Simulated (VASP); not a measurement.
Calculation: PBE GGA, VASP's PBE PAW potentials (set 64) (plane waves; VASP).

VASP input:

**POSCAR**
```
Sn
1
    0.0000000000     3.2445000000     3.2445000000
    3.2445000000     0.0000000000     3.2445000000
    3.2445000000     3.2445000000     0.0000000000
Sn
2
Direct
  0.0000000000   0.0000000000   0.0000000000
  0.2500000000   0.2500000000   0.2500000000
```

KPOINTS:
```
Automatic mesh
0
Gamma
6 6 6
0 0 0
```

### INCAR
```
ALGO=Normal
EDIFF=1E-6
ENCUT=400
GGA=PE
ISIF=2
ISMEAR=1
LASPH=T
LCHARG=F
LMAXMIX=4
LREAL=F
LWAVE=F
NELM=100
PREC=Accurate
SIGMA=0.3
SYSTEM=Sn
```

POTCAR, in this order: Sn_d (PBE.64 set). Program: vasp_std.

The resulting files:

OUTCAR:
```
 ion  position               nearest neighbor table
   1  0.000  0.000  0.000-   2 2.81   2 2.81   2 2.81   2 2.81
   2  0.250  0.250  0.250-   1 2.81   1 2.81   1 2.81   1 2.81
  LATTYP: Found a face centered cubic cell.
 ALAT       =     6.4890000000
 Subroutine PRICEL returns:
 Original cell was already a primitive cell.
 Subroutine GETGRP returns: Found 48 space group operations
The static configuration has the point symmetry T_d .
 The point group associated with its full space group is O_h .
The dynamic configuration has the point symmetry T_d .
 Subroutine INISYM returns: Found 48 space group operations
 Subroutine IBZKPT returns following result:
 Found     16 irreducible k-points:

 Following reciprocal coordinates:
            Coordinates               Weight
  0.000000  0.000000  0.000000      1.000000
  0.166667  0.000000  0.000000      8.000000
  0.333333  0.000000  0.000000      8.000000
  0.500000  0.000000  0.000000      4.000000
  0.166667  0.166667  0.000000      6.000000
  0.333333  0.166667  0.000000     24.000000
  0.500000  0.166667  0.000000     24.000000
 -0.333333  0.166667  0.000000     24.000000
...
```

**OSZICAR**
```
       N       E                     dE             d eps       ncg     rms          rms(c)
DAV:   1     0.193932003388E+03    0.19393E+03   -0.13320E+04   576   0.194E+03
DAV:   2     0.105832638649E+02   -0.18335E+03   -0.18155E+03   582   0.404E+02
DAV:   3    -0.708460418498E+01   -0.17668E+02   -0.17594E+02   630   0.141E+02
DAV:   4    -0.764776496435E+01   -0.56316E+00   -0.56266E+00   656   0.277E+01
DAV:   5    -0.766903467872E+01   -0.21270E-01   -0.21269E-01   792   0.478E+00    0.327E+00
DAV:   6    -0.762542071252E+01    0.43614E-01   -0.30007E-02   690   0.237E+00    0.192E+00
DAV:   7    -0.760440958236E+01    0.21011E-01   -0.53879E-02   624   0.259E+00    0.173E-01
DAV:   8    -0.760634179127E+01   -0.19322E-02   -0.56283E-03   612   0.951E-01    0.593E-02
DAV:   9    -0.760676560271E+01   -0.42381E-03   -0.62047E-04   676   0.175E-01    0.182E-02
DAV:  10    -0.760677709588E+01   -0.11493E-04   -0.36688E-05   648   0.555E-02    0.582E-03
DAV:  11    -0.760678136627E+01   -0.42704E-05   -0.83993E-06   472   0.216E-02    0.172E-03
DAV:  12    -0.760678140869E+01   -0.42427E-07   -0.38024E-07   406   0.853E-03
   1 F= -.76067814E+01 E0= -.76078162E+01  d E =0.310449E-02
```

File OUTCAR:
```
------------------------ aborting loop because EDIFF is reached ----------------------------------------
  FORCE on cell =-STRESS in cart. coord.  units (eV):
  Direction    XX          YY          ZZ          XY          YZ          ZX
  --------------------------------------------------------------------------------------
  Total        1.3787089      1.3787089      1.3787089     -0.0000000      0.0000000      0.0000000
  in kB       32.3377523     32.3377523     32.3377523     -0.0000000      0.0000000      0.0000000
  external PRESSURE =      32.3377523 kB  Pullay stress =       0.0000000 kB
  volume of cell :       68.31
      direct lattice vectors                 reciprocal lattice vectors
     0.000000000  3.244500000  3.244500000    -0.154106950  0.154106950  0.154106950
     3.244500000  0.000000000  3.244500000     0.154106950 -0.154106950  0.154106950
     3.244500000  3.244500000  0.000000000     0.154106950  0.154106950 -0.154106950
 POSITION                                       TOTAL-FORCE (eV/Angst)
 -----------------------------------------------------------------------------------
      0.00000      0.00000      0.00000         0.000000      0.000000      0.000000
      1.62225      1.62225      1.62225        -0.000000     -0.000000     -0.000000
 -----------------------------------------------------------------------------------
    total drift:                                0.000000      0.000000      0.000000
  FREE ENERGIE OF THE ION-ELECTRON SYSTEM (eV)
  ---------------------------------------------------
  free  energy   TOTEN  =        -7.6067814087 eV

  energy  without entropy=       -7.6098858940  energy(sigma->0) =       -7.60781624
```
(Selected blocks of OUTCAR.)

### OUTCAR
```
 val. band max:        5.2941535505   @ k =   0.1667   0.0000   0.0000

 cond. band min:       5.6456948186   @ k =   0.5000   0.0000   0.0000


 Fermi energy:         5.5674378533

 k-point     1 :       0.0000    0.0000    0.0000
  band No.  band energies     occupation
      1     -16.0295      2.00000
      2     -16.0295      2.00000
      3     -16.0295      2.00000
      4     -15.9701      2.00000
      5     -15.9701      2.00000
      6     -15.6607      2.00000
      7     -15.6607      2.00000
      8     -15.6607      2.00000
      9     -15.6517      2.00000
     10     -15.6517      2.00000
     11      -4.9548      2.00000
     12       5.0178      2.02644
     13       5.7380      0.18916
     14       5.7380      0.18916
     15       5.7380      0.18916
     16       7.8099     -0.00000
     17       7.8099     -0.00000
     18       7.8099     -0.00000

 k-point     2 :       0.1667    0.0000    0.0000
  band No.  band energies     occupation
      1     -16.0457      2.00000
      2     -16.0457      2.00000
      3     -16.0230      2.00000
      4     -15.9464      2.00000
      5     -15.9464      2.00000
      6     -15.6909      2.00000
      7     -15.6909      2.00000
      8     -15.6688      2.00000
      9     -15.6259      2.00000
     10     -15.6259      2.00000
     11      -4.6880      2.00000
     12       2.8488      2.00000
     13       5.2942      2.02650
     14       5.2942      2.02649
     15       6.2097     -0.00989
     16       8.3757     -0.00000
     17       8.3757     -0.00000
     18       9.0096     -0.00000

 k-point     3 :       0.3333    0.0000    0.0000
  band No.  band energies     occupation
      1     -16.0614      2.00000
      2     -16.0613      2.00000
      3     -16.0097      2.00000
      4     -15.9183      2.00000
      5     -15.9183      2.00000
      6     -15.7142      2.00000
      7     -15.7142      2.00000
      8     -15.6856      2.00000
      9     -15.6092      2.00000
...
```

Unless said otherwise, spin-orbit coupling is left out, though it shifts the bands of the heavy elements here.

The compound is Sn in the diamond structure, grey tin, stable below 13 °C. The run has no band gap, although OUTCAR prints a "val. band max" below a "cond. band min": the highest valence band and the lowest conduction band meet at Γ, in the threefold level at 5.7380 eV, which the smearing fills in part. The cell was not relaxed at this level. The run is one of a series of settings (ISMEAR = 1, SIGMA = 0.3 against the base run), some of them coarse on purpose.
